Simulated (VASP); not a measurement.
# CsCoF4 (P4/mmm) in VASP: single point with r2SCAN

Aim: the single point of CsCoF4 with r2SCAN.

All numbers are computed with VASP 6.6.1; they aren't measurements. Logs are shortened: lines on timing, memory, paths and dates and some standing lists are left out, and cuts for length are marked.

### 1 The cell of the first run

The structure is tetragonal, space group P4/mmm (No. 123). The conventional cell has a = 3.675 Å, b = 3.675 Å, c = 6.334 Å, α = 90.00°, β = 90.00°, γ = 90.00°. Cs (site symmetry 4/mmm) has 16 F at 2.96 to 3.66 Å and 4 Cs at 3.68 Å within 3.9 Å. Within 2.3 Å of Co (site symmetry 4/mmm) lie 6 F at 1.75 to 1.84 Å. F (site symmetry mmm) has 2 Co at 1.84 Å within 2.4 Å. F (site symmetry 4mm) has 1 Co at 1.75 Å within 2.3 Å.

### 2 Single point, r2SCAN

File POSCAR:

```
CsCoF4
1.0
    3.6750597500      0.0000000000      0.0000000000
    0.0000000000      3.6750597500      0.0000000000
    0.0000000000      0.0000000000      6.3344707400
Cs Co F
1 1 4
Direct
    0.5000000000      0.5000000000      0.5000000000
    0.0000000000      0.0000000000      0.0000000000
    0.5000000000      0.0000000000      0.0000000000
    0.0000000000      0.5000000000      0.0000000000
    0.0000000000      0.0000000000      0.2770000000
    0.0000000000      0.0000000000      0.7230000000
```

File INCAR.step1:

```
SYSTEM = CsCoF4
  PREC = Accurate
  ENCUT = 770
  ISMEAR = 0
  SIGMA = 0.0302
  LREAL = .FALSE.
  LASPH = .TRUE.
  NELM = 120
  NBANDS = 36
  GGA = PE
  ALGO = Normal
  EDIFF = 1E-5
  LWAVE = .TRUE.
  LCHARG = .FALSE.
  GGA_COMPAT = .FALSE.
```

File INCAR.step2:

```
SYSTEM = CsCoF4
  PREC = Accurate
  ENCUT = 770
  EDIFF = 1E-6
  ISMEAR = 0
  SIGMA = 0.0302
  LREAL = .FALSE.
  LASPH = .TRUE.
  NELM = 120
  ALGO = Normal
  ISIF = 2
  LWAVE = .FALSE.
  LCHARG = .FALSE.
  METAGGA = R2SCAN
  LMIXTAU = .TRUE.
  NBANDS = 36
  ISTART = 1
  GGA_COMPAT = .FALSE.
```

File KPOINTS:

```
regular mesh
0
G
  7 7 4
  0 0 0
```

Potentials or basis: VASP PAW PBE potentials, release 64 (Cs_sv, Co_sv, F).

Launch:

```console
$ cat potpaw_PBE.64/Cs_sv/POTCAR potpaw_PBE.64/Co_sv/POTCAR potpaw_PBE.64/F/POTCAR > POTCAR
$ cp INCAR.step1 INCAR
$ mpirun -np 1 vasp_std > vasp.out
$ cp INCAR.step2 INCAR
$ mpirun -np 1 vasp_std > vasp.out
```

OUTCAR:

```text
SYSTEM = CsCoF4
   PREC = Accurate
   ENCUT = 770
   EDIFF = 1E-6
   ISMEAR = 0
   LREAL = .FALSE.
   LASPH = .TRUE.
   NELM = 120
   ISIF = 2
   METAGGA = R2SCAN
   ISTART = 1

 ion  position               nearest neighbor table
   1  0.500  0.500  0.500-
   2  0.000  0.000  0.000-   5 1.75   6 1.75   3 1.84   4 1.84   4 1.84   3 1.84
   3  0.500  0.000  0.000-   2 1.84   2 1.84
   4  0.000  0.500  0.000-   2 1.84   2 1.84
   5  0.000  0.000  0.277-   2 1.75
   6  0.000  0.000  0.723-   2 1.75

  LATTYP: Found a simple tetragonal cell.
 ALAT       =     3.6750597500
 C/A-ratio  =     1.7236374837

  Lattice vectors:

 A1 = (   3.6750597500,   0.0000000000,   0.0000000000)
 A2 = (   0.0000000000,   3.6750597500,   0.0000000000)
 A3 = (   0.0000000000,   0.0000000000,   6.3344707400)

Analysis of symmetry for initial positions (statically):
=====================================================================
 Subroutine PRICEL returns:
 Original cell was already a primitive cell.

 Routine SETGRP: Setting up the symmetry group for a
 simple tetragonal supercell.

 Subroutine GETGRP returns: Found 16 space group operations
 (whereof 16 operations were pure point group operations)
 out of a pool of 16 trial point group operations.

The static configuration has the point symmetry D_4h.

Analysis of symmetry for dynamics (positions and initial velocities):
=====================================================================
 Subroutine PRICEL returns:
 Original cell was already a primitive cell.

 Routine SETGRP: Setting up the symmetry group for a
 simple tetragonal supercell.

 Subroutine GETGRP returns: Found 16 space group operations
 (whereof 16 operations were pure point group operations)
 out of a pool of 16 trial point group operations.

The dynamic configuration has the point symmetry D_4h.

 Subroutine INISYM returns: Found 16 space group operations
 (whereof 16 operations are pure point group operations),
 and found     1 'primitive' translations

----------------------------------------------------------------------------------------

                                     Primitive cell

  volume of cell :      85.5538

  direct lattice vectors                    reciprocal lattice vectors
     3.675059750  0.000000000  0.000000000     0.272104420  0.000000000  0.000000000
     0.000000000  3.675059750  0.000000000     0.000000000  0.272104420  0.000000000
     0.000000000  0.000000000  6.334470740     0.000000000  0.000000000  0.157866386

  length of vectors
     3.675059750  3.675059750  6.334470740     0.272104420  0.272104420  0.157866386

  position of ions in fractional coordinates (direct lattice)
     0.500000000  0.500000000  0.500000000
     0.000000000  0.000000000  0.000000000
     0.500000000  0.000000000  0.000000000
     0.000000000  0.500000000  0.000000000
     0.000000000  0.000000000  0.277000000
     0.000000000  0.000000000  0.723000000

  ion indices of the primitive-cell ions
   primitive index   ion index
                 1           1
                 2           2
                 3           3
                 4           4
                 5           5
                 6           6

----------------------------------------------------------------------------------------

 KPOINTS: regular mesh

Automatic generation of k-mesh.
 Grid dimensions read from file:
 generate k-points for:    7    7    4

 Generating k-lattice:

  Cartesian coordinates                     Fractional coordinates (reciprocal lattice)
     0.038872060  0.000000000  0.000000000     0.142857143  0.000000000  0.000000000
     0.000000000  0.038872060  0.000000000     0.000000000  0.142857143  0.000000000
     0.000000000  0.000000000  0.039466596     0.000000000  0.000000000  0.250000000

  Length of vectors
     0.038872060  0.038872060  0.039466596

  Shift w.r.t. Gamma in fractional coordinates (k-lattice)
     0.000000000  0.000000000  0.000000000

 Subroutine IBZKPT returns following result:
 ===========================================

 Found     30 irreducible k-points:

 Following reciprocal coordinates:
            Coordinates               Weight
  0.000000  0.000000  0.000000      1.000000
  0.142857  0.000000  0.000000      4.000000
  0.285714  0.000000  0.000000      4.000000
  0.428571  0.000000  0.000000      4.000000
  0.142857  0.142857  0.000000      4.000000
  0.285714  0.142857  0.000000      8.000000
[... 16 lines left out ...]
  0.285714  0.000000  0.500000      4.000000
  0.428571  0.000000  0.500000      4.000000
 [... further k-points ...]
   k-points           NKPTS =     30   k-points in BZ     NKDIM =     30   number of bands    NBANDS=     36
   number of dos      NEDOS =    301   number of ions     NIONS =      6
   total plane-waves  NPLWV =  77760
   dimension x,y,z NGX =    36 NGY =   36 NGZ =   60
   dimension x,y,z NGXF=    72 NGYF=   72 NGZF=  120
   ions per type =               1   1   4
   NGX,Y,Z   is equivalent  to a cutoff of  16.29, 16.29, 15.75 a.u.
   NGXF,Y,Z  is equivalent  to a cutoff of  32.57, 32.57, 31.49 a.u.
 SYSTEM =  CsCoF4
   PREC   = accura    normal or accurate (medium, high low for compatibility)
   ISTART =      1    job   : 0-new  1-cont  2-samecut
   ICHARG =      0    charge: 1-file 2-atom 10-const
   ISPIN  =      1    spin polarized calculation?
   LNONCOLLINEAR =      F non collinear calculations
   LSORBIT =      F    spin-orbit coupling
   LASPH  =      T    aspherical Exc in radial PAW
   ENCUT  =  770.0 eV  56.59 Ry    7.52 a.u.   8.32  8.32 14.33*2*pi/ulx,y,z
   NELM   =    120;   NELMIN=  2; NELMDL=  0     # of ELM steps
   EDIFF  = 0.1E-05   stopping-criterion for ELM
   LREAL  =      F    real-space projection
   EDIFFG = 0.1E-04   stopping-criterion for IOM
   NSW    =      0    number of steps for IOM
   IBRION =     -1    ionic relax: 0-MD 1-quasi-New 2-CG
   NFREE  =      0    steps in history (QN), initial steepest desc. (CG)
   ISIF   =      2    stress and relaxation
   ISYM   =      2    0-nonsym 1-usesym 2-fastsym
   POTIM  = 0.5000    time-step for ionic-motion
   TEBEG  =    0.0;   TEEND  =   0.0 temperature during run
   PSTRESS=    0.0 pullay stress
   NELECT =      54.0000    total number of electrons
   NUPDOWN=      -1.0000    fix difference up-down
   EMIN   =  10.00;   EMAX   =-10.00  energy-range for DOS
   EFERMI =   0.00;   METHOD = LEGACY
   ISMEAR =     0;   SIGMA  =   0.03  broadening in eV -4-tet -1-fermi 0-gaus
   EFERMI_NEDOS =   21; number of points for ismear=-14 and -15
   IALGO  =     38    algorithm
   IMIX   =      4    mixing-type and parameters
     AMIX     =   0.40;   BMIX     =  1.00
     AMIX_MAG =   1.60;   BMIX_MAG =  1.00
  volume/ion in A,a.u.               =      14.26        96.22
  Fermi-wavevector in a.u.,A,eV,Ry     =   1.404299  2.653741 26.831461  1.972057
  Thomas-Fermi vector in A             =   2.526875
   LORBIT       =      0    0 simple, 1 ext, 2 COOP (PROOUT), +10 PAW based schemes
   METAGGA = R2SCAN    functional components
   LHFCALC =     F    Hartree Fock is set to
   AEXX    =    0.0000 exact exchange contribution
   IVDW    =     0    specifies the selected vdW correction
   LEPSILON=     F    determine dielectric tensor
   LRPA    =     F    only Hartree local field effects (RPA)
 non-spin polarized calculation
 Gauss-broadening in eV      SIGMA  =   0.03
  energy-cutoff  :      770.00
  volume of cell :       85.55
 maximum number of plane-waves:      4189
 NGX is ok and might be reduce to    36
   NGX = 17   NGY = 17   NGZ = 29

 number of electron      54.0000005 magnetization

 Free energy of the ion-electron system (eV)
  ---------------------------------------------------
  ext. energy  EPLUGINS =         0.00000000
  ---------------------------------------------------
  free energy    TOTEN  =       -65.17846295 eV

  energy without entropy =      -65.17846295  energy(sigma->0) =      -65.17846295

 E-fermi :   1.1376     XC(G=0): -10.5553

 val. band max:        0.9462482466   @ k =   0.4286   0.4286   0.5000
 cond. band min:       1.2931949787   @ k =   0.0000   0.0000   0.0000
 fundamental gap:      0.3469467322
 Fermi energy:         1.1375772329

 k-point     1 :       0.0000    0.0000    0.0000
  band No.  band energies     occupation
      1     -97.6075      2.00000
      2     -59.5824      2.00000
      3     -59.5822      2.00000
      4     -59.4008      2.00000
      5     -23.6765      2.00000
      6     -22.8568      2.00000
[... 28 lines left out ...]
     35      13.4719      0.00000
     36      14.2558      0.00000

 k-point     2 :       0.1429    0.0000    0.0000
  band No.  band energies     occupation
      1     -97.6074      2.00000
      2     -59.5830      2.00000
      3     -59.5823      2.00000
      4     -59.4008      2.00000
      5     -23.6173      2.00000
      6     -22.8681      2.00000
[... 28 lines left out ...]
     35      13.6775      0.00000
     36      14.0932      0.00000

 k-point     3 :       0.2857    0.0000    0.0000
  band No.  band energies     occupation
      1     -97.6074      2.00000
      2     -59.5848      2.00000
      3     -59.5823      2.00000
      4     -59.4007      2.00000
      5     -23.4685      2.00000
      6     -22.9065      2.00000
[... 28 lines left out ...]
     35      12.7658      0.00000
     36      14.4981      0.00000
[... 742 lines left out ...]
 k-point    23 :       0.2857    0.0000    0.5000
  band No.  band energies     occupation
      1     -97.6074      2.00000
      2     -59.5848      2.00000
      3     -59.5823      2.00000
      4     -59.4007      2.00000
      5     -23.4592      2.00000
      6     -22.9063      2.00000
[... 28 lines left out ...]
     35      12.7869      0.00000
     36      12.8554      0.00000

 k-point    24 :       0.4286    0.0000    0.5000
  band No.  band energies     occupation
      1     -97.6074      2.00000
      2     -59.5863      2.00000
      3     -59.5822      2.00000
      4     -59.4007      2.00000
      5     -23.3094      2.00000
      6     -22.9662      2.00000
[... 28 lines left out ...]
     35      12.6937      0.00000
     36      14.2397      0.00000

 [... further k-points ...]

------------------------ aborting loop because EDIFF is reached ----------------------------------------

  FORCE on cell =-STRESS in cart. coord.  units (eV):
  Direction    XX          YY          ZZ          XY          YZ          ZX
  --------------------------------------------------------------------------------------
  -------------------------------------------------------------------------------------
  Total        3.2503632      3.2503632      5.5139014      0.0000000     -0.0000000      0.0000000
  in kB       60.8700051     60.8700051    103.2595986      0.0000000     -0.0000000      0.0000000
  external PRESSURE =      74.9998696 kB  Pullay stress =       0.0000000 kB

 VOLUME and BASIS-vectors are now :
 -----------------------------------------------------------------------------
  energy-cutoff  :      770.00
  volume of cell :       85.55
      direct lattice vectors                 reciprocal lattice vectors
     3.675059750  0.000000000  0.000000000     0.272104420  0.000000000  0.000000000
     0.000000000  3.675059750  0.000000000     0.000000000  0.272104420  0.000000000
     0.000000000  0.000000000  6.334470740     0.000000000  0.000000000  0.157866386

 POSITION                                       TOTAL-FORCE (eV/Angst)
 -----------------------------------------------------------------------------------
      1.83753      1.83753      3.16724         0.000000      0.000000     -0.000000
      0.00000      0.00000      0.00000         0.000000      0.000000     -0.000000
      1.83753      0.00000      0.00000         0.000000      0.000000     -0.000000
      0.00000      1.83753      0.00000         0.000000      0.000000     -0.000000
      0.00000      0.00000      1.75465        -0.000000      0.000000      1.262152
      0.00000      0.00000      4.57982         0.000000     -0.000000     -1.262152
 -----------------------------------------------------------------------------------
    total drift:                                0.000000      0.000000     -0.000000

  FREE ENERGIE OF THE ION-ELECTRON SYSTEM (eV)
  ---------------------------------------------------
  free  energy   TOTEN  =       -65.1784629546 eV

  energy  without entropy=      -65.1784629546  energy(sigma->0) =      -65.17846295
```

It took 8.4 min on 1 thread of Intel Xeon Platinum 8259CL at 2.50GHz (Skylake/Cascade Lake), shared host; peak memory 0.38 GiB.

What came out:

```yaml
Free_energy: -65.1785 eV
Pressure: 7.5 GPa
Largest_force: 1.262 eV/Å
Band_gap_on_the_k_mesh: 0.35 eV (least direct gap 0.69 eV)
```

Forces on the atoms (eV/Å):
```
Cs   0.000  0.000  0.000
Co   0.000  0.000  0.000
F    0.000  0.000  0.000
F    0.000  0.000  0.000
F    0.000  0.000  1.262
F    0.000  0.000 -1.262
```

Levels at points of the mesh, in eV from the valence-band top:
```csv
k point,band 23,band 24,band 25,band 26,band 27,band 28,band 29,band 30,band 31,band 32
"(0.00, 0.00, 0.00)",-2.27,-2.27,-1.72,-0.42,-0.42,0.35,1.93,6.58,7.03,8.36
"(0.00, 0.00, 0.50)",-2.67,-2.67,-1.72,-0.34,-0.34,0.35,2.18,6.66,8.42,9.04
```

Caveat: the cell stands under pressure; the PAW data sets were made with another functional, which shifts forces and pressure a little; spin-orbit coupling is left out, which moves the levels of the heavy elements; the run has no spin polarisation.
